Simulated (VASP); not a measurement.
```
CELL_PARAMETERS angstrom
      0.00000     3.27217     3.27217
      3.27217     0.00000     3.27217
      3.27217     3.27217     0.00000
ATOMIC_POSITIONS crystal
  Sr 0.00000 0.00000 0.00000
  Te 0.50000 0.50000 0.50000
```

Calculation: optB88-vdW, VASP's PBE PAW potentials (set 64) (plane waves; VASP 6.6.1). Run with 520 eV cut-off, 7×7×7 Γ-centred mesh, Gaussian smearing of 0.050 eV, potentials Sr_sv Te.

Q: The job: SrTe (rock salt), 2 atoms, optB88-vdW, static run, 520 eV, 7×7×7 Γ-centred mesh. Roughly how much core time does it take on a busy server core?

A: About 60 core-seconds (one run on a shared machine, a rough figure). It had 20 irreducible k-points, 12 bands, up to 1917 plane waves and 13 electronic steps.

The compound is SrTe in the rock salt structure. This cell is one point of a volume scan, at 0.94 of the reference volume.
